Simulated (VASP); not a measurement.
Input:

```
GdN
1.0
    0.00000     2.49000     2.49000
    2.49000     0.00000     2.49000
    2.49000     2.49000     0.00000
Gd N
1 1
Direct
  0.00000   0.00000   0.00000
  0.50000   0.50000   0.50000
```

These are PBE GGA, VASP's PBE PAW potentials (set 64) (plane waves; VASP 6.6.1) values and carry that method's errors. Numerical set-up: 600 eV cut-off, 12×12×12 Γ-centred mesh, first-order Methfessel-Paxton smearing of 0.10 eV, potentials Gd_3 N.

The 4f electrons are frozen in the core of the lanthanide potential, so 4f levels, which can set the real gap, and their magnetism are missing.

Each row applies one change to this cell, which was relaxed at other settings and keeps the small stress of the first row; at a fixed cut-off the stress holds a Pulay part, so it need not integrate to ΔE exactly. Stress is in GPa, positive when the cell is compressed.

```csv
change,ΔE (meV/atom),σxx,σyy,σzz,"largest shear component, with its sign (GPa)",largest force (eV/Å)
none,0.0,0.04,0.04,0.04,0.00,0.000
biaxial strain of -0.5 % in the xz plane,1.1,1.99,0.77,1.99,0.00,0.000
uniaxial strain of -3.0 % along z,15.8,2.44,2.44,11.38,0.00,0.000
atom 2 (N) moved by -0.025 Å along y,0.0,0.00,0.14,0.00,0.00,0.001
uniaxial strain of +4.0 % along y,20.2,-2.81,-9.87,-2.81,0.00,0.000
biaxial strain of +1.0 % in the xz plane,3.4,-3.68,-1.51,-3.68,0.00,0.000
isotropic strain of -3.0 %,68.3,17.27,17.27,17.27,0.00,0.000
atom 1 (Gd) moved by 0.150 Å along x,7.3,3.75,-0.70,-0.70,0.00,0.316
```

Failed runs are left out, and for metals the shear rows, which the mesh's noise covers.

The compound is GdN in the rock salt structure. The cell was not relaxed at this level.
